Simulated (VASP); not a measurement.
# ZrBi (Pm-3m) in VASP: a series of runs

Runs on ZrBi. Level: PBE. Tasks: single point.

All numbers are computed with VASP 6.6.1; they aren't measurements. Logs are shortened: lines on timing, memory, paths and dates and some standing lists are left out, and cuts for length are marked.

## 1. The cell of the first run

The structure is cubic, space group Pm-3m (No. 221). The conventional cell has a = 3.658 Å, b = 3.658 Å, c = 3.658 Å, α = 90.00°, β = 90.00°, γ = 90.00°. Within 4.2 Å of Zr (site symmetry m-3m) lie 8 Bi at 3.17 Å and 6 Zr at 3.66 Å. Within 4.2 Å of Bi (site symmetry m-3m) lie 8 Zr at 3.17 Å and 6 Bi at 3.66 Å.

## 2. Single point, PBE

Contents of INCAR:

```
SYSTEM = ZrBi
PREC = Accurate
ENCUT = 500
EDIFF = 1E-6
ISMEAR = 0
SIGMA = 0.05
LREAL = .FALSE.
LASPH = .TRUE.
NELM = 120
ALGO = Normal
ISIF = 2
LWAVE = .FALSE.
LCHARG = .FALSE.
GGA = PE
NBANDS = 20
GGA_COMPAT = .FALSE.
```

Contents of KPOINTS:

```
Automatic mesh
0
Gamma
  10 10 10
  0.5 0.5 0.5
```

Contents of POSCAR:

```
ZrBi
1.0
    3.6579849387      0.0000000000      0.0000000000
    0.0000000000      3.6579849387      0.0000000000
    0.0000000000      0.0000000000      3.6579849387
Zr Bi
1 1
Direct
    0.0000000000      0.0000000000      0.0000000000
    0.5000000000      0.5000000000      0.5000000000
```

Potentials or basis: VASP PAW PBE potentials, release 64 (Zr_sv, Bi_d).

The run is started by

```sh
> cat potpaw_PBE.64/Zr_sv/POTCAR potpaw_PBE.64/Bi_d/POTCAR > POTCAR
> mpirun -np 1 vasp_std > vasp.out
```

OUTCAR:

```text
SYSTEM = ZrBi
   PREC = Accurate
   ENCUT = 500
   EDIFF = 1E-6
   ISMEAR = 0
   LREAL = .FALSE.
   LASPH = .TRUE.
   NELM = 120
   ISIF = 2
   GGA = PE

 ion  position               nearest neighbor table
   1  0.000  0.000  0.000-   2 3.17   2 3.17   2 3.17   2 3.17   2 3.17   2 3.17   2 3.17   2 3.17

   2  0.500  0.500  0.500-   1 3.17   1 3.17   1 3.17   1 3.17   1 3.17   1 3.17   1 3.17   1 3.17

  LATTYP: Found a simple cubic cell.
 ALAT       =     3.6579849387

  Lattice vectors:

 A1 = (   3.6579849387,   0.0000000000,   0.0000000000)
 A2 = (   0.0000000000,   3.6579849387,   0.0000000000)
 A3 = (   0.0000000000,   0.0000000000,   3.6579849387)

Analysis of symmetry for initial positions (statically):
=====================================================================
 Subroutine PRICEL returns:
 Original cell was already a primitive cell.

 Routine SETGRP: Setting up the symmetry group for a
 simple cubic supercell.

 Subroutine GETGRP returns: Found 48 space group operations
 (whereof 48 operations were pure point group operations)
 out of a pool of 48 trial point group operations.

The static configuration has the point symmetry O_h .

Analysis of symmetry for dynamics (positions and initial velocities):
=====================================================================
 Subroutine PRICEL returns:
 Original cell was already a primitive cell.

 Routine SETGRP: Setting up the symmetry group for a
 simple cubic supercell.

 Subroutine GETGRP returns: Found 48 space group operations
 (whereof 48 operations were pure point group operations)
 out of a pool of 48 trial point group operations.

The dynamic configuration has the point symmetry O_h .

 Subroutine INISYM returns: Found 48 space group operations
 (whereof 48 operations are pure point group operations),
 and found     1 'primitive' translations

----------------------------------------------------------------------------------------

                                     Primitive cell

  volume of cell :      48.9470

  direct lattice vectors                    reciprocal lattice vectors
     3.657984939  0.000000000  0.000000000     0.273374554  0.000000000  0.000000000
     0.000000000  3.657984939  0.000000000     0.000000000  0.273374554  0.000000000
     0.000000000  0.000000000  3.657984939     0.000000000  0.000000000  0.273374554

  length of vectors
     3.657984939  3.657984939  3.657984939     0.273374554  0.273374554  0.273374554

  position of ions in fractional coordinates (direct lattice)
     0.000000000  0.000000000  0.000000000
     0.500000000  0.500000000  0.500000000

  ion indices of the primitive-cell ions
   primitive index   ion index
                 1           1
                 2           2

----------------------------------------------------------------------------------------

 KPOINTS: Automatic mesh

Automatic generation of k-mesh.
 Grid dimensions read from file:
 generate k-points for:   10   10   10

 Generating k-lattice:

  Cartesian coordinates                     Fractional coordinates (reciprocal lattice)
     0.027337455  0.000000000  0.000000000     0.100000000  0.000000000  0.000000000
     0.000000000  0.027337455  0.000000000     0.000000000  0.100000000  0.000000000
     0.000000000  0.000000000  0.027337455     0.000000000  0.000000000  0.100000000

  Length of vectors
     0.027337455  0.027337455  0.027337455

  Shift w.r.t. Gamma in fractional coordinates (k-lattice)
     0.500000000  0.500000000  0.500000000

 Subroutine IBZKPT returns following result:
 ===========================================

 Found     35 irreducible k-points:

 Following reciprocal coordinates:
            Coordinates               Weight
  0.050000  0.050000  0.050000      8.000000
  0.150000  0.050000  0.050000     24.000000
  0.250000  0.050000  0.050000     24.000000
  0.350000  0.050000  0.050000     24.000000
  0.450000  0.050000  0.050000     24.000000
  0.150000  0.150000  0.050000     24.000000
[... 16 lines left out ...]
  0.350000  0.350000  0.150000     24.000000
  0.450000  0.350000  0.150000     48.000000
 [... further k-points ...]
   k-points           NKPTS =     35   k-points in BZ     NKDIM =     35   number of bands    NBANDS=     20
   number of dos      NEDOS =    301   number of ions     NIONS =      2
   total plane-waves  NPLWV =  21952
   dimension x,y,z NGX =    28 NGY =   28 NGZ =   28
   dimension x,y,z NGXF=    56 NGYF=   56 NGZF=   56
   ions per type =               1   1
   NGX,Y,Z   is equivalent  to a cutoff of  12.73, 12.73, 12.73 a.u.
   NGXF,Y,Z  is equivalent  to a cutoff of  25.45, 25.45, 25.45 a.u.
 SYSTEM =  ZrBi
   PREC   = accura    normal or accurate (medium, high low for compatibility)
   ISTART =      0    job   : 0-new  1-cont  2-samecut
   ICHARG =      2    charge: 1-file 2-atom 10-const
   ISPIN  =      1    spin polarized calculation?
   LNONCOLLINEAR =      F non collinear calculations
   LSORBIT =      F    spin-orbit coupling
   LASPH  =      T    aspherical Exc in radial PAW
   ENCUT  =  500.0 eV  36.75 Ry    6.06 a.u.   6.67  6.67  6.67*2*pi/ulx,y,z
   NELM   =    120;   NELMIN=  2; NELMDL= -5     # of ELM steps
   EDIFF  = 0.1E-05   stopping-criterion for ELM
   LREAL  =      F    real-space projection
   EDIFFG = 0.1E-04   stopping-criterion for IOM
   NSW    =      0    number of steps for IOM
   IBRION =     -1    ionic relax: 0-MD 1-quasi-New 2-CG
   NFREE  =      0    steps in history (QN), initial steepest desc. (CG)
   ISIF   =      2    stress and relaxation
   ISYM   =      2    0-nonsym 1-usesym 2-fastsym
   POTIM  = 0.5000    time-step for ionic-motion
   TEBEG  =    0.0;   TEEND  =   0.0 temperature during run
   PSTRESS=    0.0 pullay stress
   NELECT =      27.0000    total number of electrons
   NUPDOWN=      -1.0000    fix difference up-down
   EMIN   =  10.00;   EMAX   =-10.00  energy-range for DOS
   EFERMI =   0.00;   METHOD = LEGACY
   ISMEAR =     0;   SIGMA  =   0.05  broadening in eV -4-tet -1-fermi 0-gaus
   EFERMI_NEDOS =   21; number of points for ismear=-14 and -15
   IALGO  =     38    algorithm
   IMIX   =      4    mixing-type and parameters
     AMIX     =   0.40;   BMIX     =  1.00
     AMIX_MAG =   1.60;   BMIX_MAG =  1.00
  volume/ion in A,a.u.               =      24.47       165.16
  Fermi-wavevector in a.u.,A,eV,Ry     =   1.342623  2.537190 24.526369  1.802637
  Thomas-Fermi vector in A             =   2.470762
   LORBIT       =      0    0 simple, 1 ext, 2 COOP (PROOUT), +10 PAW based schemes
   GGA     = PE    functional components
   LHFCALC =     F    Hartree Fock is set to
   AEXX    =    0.0000 exact exchange contribution
   IVDW    =     0    specifies the selected vdW correction
   LEPSILON=     F    determine dielectric tensor
   LRPA    =     F    only Hartree local field effects (RPA)
 non-spin polarized calculation
 Gauss-broadening in eV      SIGMA  =   0.05
  energy-cutoff  :      500.00
  volume of cell :       48.95
 maximum number of plane-waves:      1259
 NGX is ok and might be reduce to    28
   NGX = 13   NGY = 13   NGZ = 13

 number of electron      26.9999994 magnetization

 Free energy of the ion-electron system (eV)
  ---------------------------------------------------
  ext. energy  EPLUGINS =         0.00000000
  ---------------------------------------------------
  free energy    TOTEN  =       -12.88140879 eV

  energy without entropy =      -12.88013616  energy(sigma->0) =      -12.88077248

 E-fermi :   9.5503     XC(G=0): -11.1661

 val. band max:        9.4848590592   @ k =   0.2500   0.2500   0.0500
 cond. band min:       9.5916992442   @ k =   0.3500   0.2500   0.1500
 fundamental gap:      0.1068401850
 Fermi energy:         9.5503263917

 k-point     1 :       0.0500    0.0500    0.0500
  band No.  band energies     occupation
      1     -39.5593      2.00000
      2     -17.5347      2.00000
      3     -17.5330      2.00000
      4     -17.5330      2.00000
      5     -12.7427      2.00000
      6     -12.7427      2.00000
[... 12 lines left out ...]
     19      13.5478      0.00000
     20      19.0075      0.00000

 k-point     2 :       0.1500    0.0500    0.0500
  band No.  band energies     occupation
      1     -39.5577      2.00000
      2     -17.5644      2.00000
      3     -17.5326      2.00000
      4     -17.5320      2.00000
      5     -12.7416      2.00000
      6     -12.7236      2.00000
[... 12 lines left out ...]
     19      14.7981      0.00000
     20      18.0878      0.00000

 k-point     3 :       0.2500    0.0500    0.0500
  band No.  band energies     occupation
      1     -39.5549      2.00000
      2     -17.6135      2.00000
      3     -17.5304      2.00000
      4     -17.5303      2.00000
      5     -12.7398      2.00000
      6     -12.6926      2.00000
[... 12 lines left out ...]
     19      15.8113      0.00000
     20      17.1328      0.00000

 k-point     4 :       0.3500    0.0500    0.0500
  band No.  band energies     occupation
      1     -39.5522      2.00000
      2     -17.6620      2.00000
      3     -17.5287      2.00000
      4     -17.5283      2.00000
      5     -12.7380      2.00000
      6     -12.6812      2.00000
[... 12 lines left out ...]
     19      16.2829      0.00000
     20      16.4501      0.00000

 k-point     5 :       0.4500    0.0500    0.0500
  band No.  band energies     occupation
      1     -39.5505      2.00000
      2     -17.6918      2.00000
      3     -17.5277      2.00000
      4     -17.5269      2.00000
      5     -12.7369      2.00000
      6     -12.6833      2.00000
[... 12 lines left out ...]
     19      16.3883      0.00000
     20      16.4229      0.00000
[... 353 lines left out ...]
      6     -12.6921      2.00000
[... 12 lines left out ...]
     19      15.5828      0.00000
     20      18.1461      0.00000

 k-point    22 :       0.4500    0.2500    0.1500
  band No.  band energies     occupation
      1     -39.5448      2.00000
      2     -17.6739      2.00000
      3     -17.5932      2.00000
      4     -17.5443      2.00000
      5     -12.7128      2.00000
      6     -12.6905      2.00000
[... 12 lines left out ...]
     19      15.2272      0.00000
     20      17.5324      0.00000

 k-point    23 :       0.3500    0.3500    0.1500
  band No.  band energies     occupation
      1     -39.5438      2.00000
      2     -17.6423      2.00000
      3     -17.6370      2.00000
      4     -17.5422      2.00000
      5     -12.7151      2.00000
      6     -12.6944      2.00000
[... 12 lines left out ...]
     19      15.1870      0.00000
     20      17.8464      0.00000

 k-point    24 :       0.4500    0.3500    0.1500
  band No.  band energies     occupation
      1     -39.5422      2.00000
      2     -17.6664      2.00000
      3     -17.6355      2.00000
      4     -17.5390      2.00000
      5     -12.7216      2.00000
      6     -12.6955      2.00000
[... 12 lines left out ...]
     19      14.8368      0.00000
     20      17.4665      0.00000

 [... further k-points ...]

------------------------ aborting loop because EDIFF is reached ----------------------------------------

  FORCE on cell =-STRESS in cart. coord.  units (eV):
  Direction    XX          YY          ZZ          XY          YZ          ZX
  --------------------------------------------------------------------------------------
  -------------------------------------------------------------------------------------
  Total        0.0390596      0.0390596      0.0390596     -0.0000000      0.0000000     -0.0000000
  in kB        1.2785342      1.2785342      1.2785342     -0.0000000      0.0000000     -0.0000000
  external PRESSURE =       1.2785342 kB  Pullay stress =       0.0000000 kB

 VOLUME and BASIS-vectors are now :
 -----------------------------------------------------------------------------
  energy-cutoff  :      500.00
  volume of cell :       48.95
      direct lattice vectors                 reciprocal lattice vectors
     3.657984939  0.000000000  0.000000000     0.273374554  0.000000000  0.000000000
     0.000000000  3.657984939  0.000000000     0.000000000  0.273374554  0.000000000
     0.000000000  0.000000000  3.657984939     0.000000000  0.000000000  0.273374554

 POSITION                                       TOTAL-FORCE (eV/Angst)
 -----------------------------------------------------------------------------------
      0.00000      0.00000      0.00000         0.000000      0.000000      0.000000
      1.82899      1.82899      1.82899         0.000000      0.000000      0.000000
 -----------------------------------------------------------------------------------
    total drift:                                0.000000      0.000000      0.000000

  FREE ENERGIE OF THE ION-ELECTRON SYSTEM (eV)
  ---------------------------------------------------
  free  energy   TOTEN  =       -12.8814087907 eV

  energy  without entropy=      -12.8801361616  energy(sigma->0) =      -12.88077248
```

Run time: 17 s. Hardware: 1 thread of Intel Xeon (Emerald Rapids), shared host; peak memory 0.17 GiB.

Results:

```yaml
Free_energy: -12.8814 eV
Pressure: 0.1 GPa
Band_gap_on_the_k_mesh: zero (an odd number of electrons rules out a gap without spin polarisation)
```

Levels at points of the mesh, in eV from the Fermi level:
```tsv
k point	band 9	band 10	band 11	band 12	band 13	band 14	band 15	band 16	band 17	band 18
(0.05, 0.05, 0.05)	-22.22	-12.29	-1.21	-1.21	0.08	0.90	0.90	2.39	2.39	2.49
```

Caveat: spin-orbit coupling is left out, which moves the levels of the heavy elements.

(Continued in part 2 of 2.)

The gap in the log of VASP goes by the Fermi energy; the results here count the filled bands.